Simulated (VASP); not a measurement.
Crystal: HfTe.

```
Hf Te
1.0
     3.47298    0.00000    0.00000
     0.00000    3.47298    0.00000
     0.00000    0.00000    4.55209
Hf Te
1 1
Direct
  0.50000 0.50000 0.50000
  0.00000 0.00000 0.00000
```

The cell was built by a generator and needn't be a form met in nature.

| Item | Value |
| --- | --- |
| Program | VASP 6.6.1 |
| Task | relaxation of cell and atoms |
| Functional | PBE |
| Potentials or basis | VASP PAW PBE potentials, release 64 (Hf_pv, Te) |
| Cutoff | 600 eV |
| k mesh | 6 × 6 × 4 |
| Occupations | gaussian, width 0.1 eV |
| Spin | no spin polarisation |

At the start: pressure -10.1 GPa; volume 27.45 Å³/atom.

**Question.** How do energy, volume and symmetry change on relaxing?

**Answer.** Over 10 steps the energy falls by 596.6 meV/atom and the volume is 22.10 Å³/atom (-19.5 %); space group Pm-3m (No. 221, to 0.05 Å).

The path:
| step | energy change (eV) | largest force (eV/Å) | pressure (GPa) | volume (Å³) |
| --- | --- | --- | --- | --- |
| 1 | 0.0000 | 0.0000 | -10.12 | 54.91 |
| 2 | -0.9058 | 0.0000 | 8.16 | 41.98 |
| 3 | -0.9055 | 0.0000 | 7.59 | 42.18 |
| 4 | -0.8802 | 0.0000 | 11.79 | 40.74 |
| 5 | -1.1299 | 0.0000 | 7.73 | 41.61 |
| 6 | -1.1306 | 0.0000 | 7.86 | 41.55 |
| 7 | -1.1431 | 0.0000 | -5.60 | 46.94 |
| 8 | -1.1929 | 0.0000 | -0.05 | 44.27 |
| 9 | -1.1929 | 0.0000 | 0.08 | 44.21 |
| 10 | -1.1932 | 0.0000 | 0.08 | 44.20 |

Final structure:
```cif
data_structure
_symmetry_space_group_name_H-M 'P 1'
_symmetry_Int_Tables_number 1
_cell_length_a 3.5202
_cell_length_b 3.5202
_cell_length_c 3.5670
_cell_angle_alpha 90.000
_cell_angle_beta 90.000
_cell_angle_gamma 90.000
_cell_volume 44.20
loop_
_atom_site_label
_atom_site_type_symbol
_atom_site_fract_x
_atom_site_fract_y
_atom_site_fract_z
_atom_site_occupancy
Hf1 Hf 0.50000 0.50000 0.50000 1
Te1 Te 0.00000 0.00000 0.00000 1
```

Caveat: the volume moved by over 15 % at a fixed basis, so the end points are rough.

Timing: the PBE cell relaxation behind this (2 atoms in its input) took 94 s of wall time on one MPI rank of Intel Xeon 6975P-C (Granite Rapids). Launch command: `mpirun -np 1 vasp_std > vasp.out`. The host was shared with other jobs.
